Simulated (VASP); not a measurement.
These are RPBE GGA, VASP's PBE PAW potentials (set 64) (plane waves; VASP) values and carry that method's errors.

A VASP calculation is set up with these files.

### KPOINTS
```
kpoints
0
G
  7 7 7
0 0 0
```

**INCAR**
```
! general
SYSTEM =TlBr
PREC   =Accurate
ENCUT  =520   ! plane-wave cut-off (eV)
LREAL  =.False.
LASPH  =.True.

! electronic loop
EDIFF  =1E-7   ! SCF stop (eV)
NELM   =100
ALGO   =Normal   ! blocked Davidson
LMAXMIX=4   ! l cut-off of mixed one-centre charges

! smearing
ISMEAR =-5

! functional
GGA    =RP

! ions
ISIF   =2

! output
LWAVE  =.False.
LCHARG =.True.
LORBIT =11   ! lm-projected
NEDOS  =601   ! DOS grid
```

POSCAR:
```
TlBr
1
    4.2014005354     0.0000000000     0.0000000000
    0.0000000000     4.2014005354     0.0000000000
    0.0000000000     0.0000000000     4.2014005354
Tl Br
1 1
Direct
  0.0000000000   0.0000000000   0.0000000000
  0.5000000000   0.5000000000   0.5000000000
```

POTCAR, in this order: Tl_d Br (PBE.64 set). Program: vasp_std.

The run wrote:

File OUTCAR:
```
 ion  position               nearest neighbor table
   1  0.000  0.000  0.000-
   2  0.500  0.500  0.500-
  LATTYP: Found a simple cubic cell.
 ALAT       =     4.2014005354
 Subroutine PRICEL returns:
 Original cell was already a primitive cell.
 Subroutine GETGRP returns: Found 48 space group operations
The static configuration has the point symmetry O_h .
The dynamic configuration has the point symmetry O_h .
 Subroutine INISYM returns: Found 48 space group operations
 Subroutine IBZKPT returns following result:
 Found     20 irreducible k-points:

 Following reciprocal coordinates:
            Coordinates               Weight
  0.000000  0.000000  0.000000      1.000000
  0.142857  0.000000  0.000000      6.000000
  0.285714  0.000000  0.000000      6.000000
  0.428571  0.000000  0.000000      6.000000
  0.142857  0.142857  0.000000     12.000000
  0.285714  0.142857  0.000000     24.000000
  0.428571  0.142857  0.000000     24.000000
  0.285714  0.285714  0.000000     12.000000
  0.428571  0.285714  0.000000     24.000000
...
```

### OSZICAR
```
       N       E                     dE             d eps       ncg     rms          rms(c)
DAV:   1     0.101939799993E+03    0.10194E+03   -0.98221E+03   576   0.122E+03
DAV:   2    -0.858555856532E+00   -0.10280E+03   -0.10024E+03   686   0.247E+02
DAV:   3    -0.540909823732E+01   -0.45505E+01   -0.45432E+01   668   0.456E+01
DAV:   4    -0.543791250004E+01   -0.28814E-01   -0.28812E-01   656   0.437E+00
DAV:   5    -0.543820158870E+01   -0.28909E-03   -0.28909E-03   692   0.438E-01    0.239E+00
DAV:   6    -0.507020086186E+01    0.36800E+00   -0.61239E-01   656   0.392E+00    0.144E+00
DAV:   7    -0.502673345051E+01    0.43467E-01   -0.25366E-01   578   0.227E+00    0.825E-01
DAV:   8    -0.503232365476E+01   -0.55902E-02   -0.35255E-02   578   0.131E+00    0.165E-01
DAV:   9    -0.503223828950E+01    0.85365E-04   -0.39345E-03   650   0.332E-01    0.122E-01
DAV:  10    -0.503279227498E+01   -0.55399E-03   -0.12844E-03   590   0.198E-01    0.391E-02
DAV:  11    -0.503279704736E+01   -0.47724E-05   -0.12047E-04   668   0.779E-02    0.969E-03
DAV:  12    -0.503280183459E+01   -0.47872E-05   -0.10545E-05   596   0.229E-02    0.344E-03
DAV:  13    -0.503280273422E+01   -0.89963E-06   -0.13403E-06   626   0.802E-03    0.163E-03
DAV:  14    -0.503280290494E+01   -0.17072E-06   -0.97345E-08   620   0.229E-03    0.470E-04
DAV:  15    -0.503280290910E+01   -0.41559E-08   -0.15150E-08   316   0.831E-04
   1 F= -.50328029E+01 E0= -.50328029E+01  d E =0.000000E+00
```

File OUTCAR:
```
------------------------ aborting loop because EDIFF is reached ----------------------------------------
  FORCE on cell =-STRESS in cart. coord.  units (eV):
  Direction    XX          YY          ZZ          XY          YZ          ZX
  --------------------------------------------------------------------------------------
  Total       -0.0067538     -0.0067538     -0.0067538      0.0000000     -0.0000000      0.0000000
  in kB       -0.1459061     -0.1459061     -0.1459061      0.0000000     -0.0000000      0.0000000
  external PRESSURE =      -0.1459061 kB  Pullay stress =       0.0000000 kB
  volume of cell :       74.16
      direct lattice vectors                 reciprocal lattice vectors
     4.201400535  0.000000000  0.000000000     0.238015869  0.000000000  0.000000000
     0.000000000  4.201400535  0.000000000     0.000000000  0.238015869  0.000000000
     0.000000000  0.000000000  4.201400535     0.000000000  0.000000000  0.238015869
  FREE ENERGIE OF THE ION-ELECTRON SYSTEM (eV)
  ---------------------------------------------------
  free  energy   TOTEN  =        -5.0328029091 eV

  energy  without entropy=       -5.0328029091  energy(sigma->0) =       -5.03280291

 total charge

# of ion       s       p       d       tot
------------------------------------------
    1        1.324   0.094   9.672  11.090
    2        1.612   3.245   0.003   4.860
--------------------------------------------------
tot          2.937   3.339   9.675  15.950
```
(Selected blocks of OUTCAR.)

The compound is TlBr in the CsCl type structure. It was relaxed first, which changed the volume by +17 %.
